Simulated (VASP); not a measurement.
Given:

```xyz
6
Lattice="4.7540 0.0000 0.0000 0.0000 4.7540 0.0000 0.0000 0.0000 4.7540" Properties=species:S:1:pos:R:3 pbc="T T T"
Ag     3.5655     1.1885     3.5655
Ag     1.1885     3.5655     3.5655
Ag     3.5655     3.5655     1.1885
Ag     1.1885     1.1885     1.1885
O      0.0000     0.0000     0.0000
O      2.3770     2.3770     2.3770
```

Computed with r2SCAN meta-GGA, VASP's PBE PAW potentials (set 64) (plane waves; VASP). Run with 520 eV cut-off, 5×5×5 Γ-centred mesh, tetrahedra with Blöchl corrections, potentials Ag O.

Problem. Give the energies of bands 18 to 31 at the high-symmetry points, in eV from the valence-band maximum.

Solution. 
```json
[
 {"band": "18", "Γ": "-3.06", "X": "-3.19", "M": "-3.36", "R": "-3.06"},
 {"band": "19", "Γ": "-3.06", "X": "-3.05", "M": "-3.18", "R": "-3.06"},
 {"band": "20", "Γ": "-2.86", "X": "-3.05", "M": "-3.18", "R": "-2.85"},
 {"band": "21", "Γ": "-2.86", "X": "-2.83", "M": "-3.02", "R": "-2.85"},
 {"band": "22", "Γ": "-2.86", "X": "-2.83", "M": "-3.02", "R": "-2.85"},
 {"band": "23", "Γ": "-2.74", "X": "-2.57", "M": "-1.98", "R": "-2.83"},
 {"band": "24", "Γ": "-2.74", "X": "-2.57", "M": "-1.98", "R": "-2.83"},
 {"band": "25", "Γ": "-2.74", "X": "-1.61", "M": "-1.63", "R": "-1.77"},
 {"band": "26", "Γ": "0.00", "X": "-1.61", "M": "-1.63", "R": "-0.69"},
 {"band": "27", "Γ": "0.00", "X": "-0.46", "M": "-0.81", "R": "-0.69"},
 {"band": "28", "Γ": "0.00", "X": "-0.46", "M": "-0.81", "R": "-0.69"},
 {"band": "29", "Γ": "0.24", "X": "2.34", "M": "2.42", "R": "2.93"},
 {"band": "30", "Γ": "2.43", "X": "2.34", "M": "2.42", "R": "2.93"},
 {"band": "31", "Γ": "2.43", "X": "5.11", "M": "4.05", "R": "2.93"}
]
```

The gap is direct, 0.24 eV, from the valence maximum at Γ to the conduction minimum at Γ.

The compound is Ag2O in the cuprite structure. It was relaxed first.
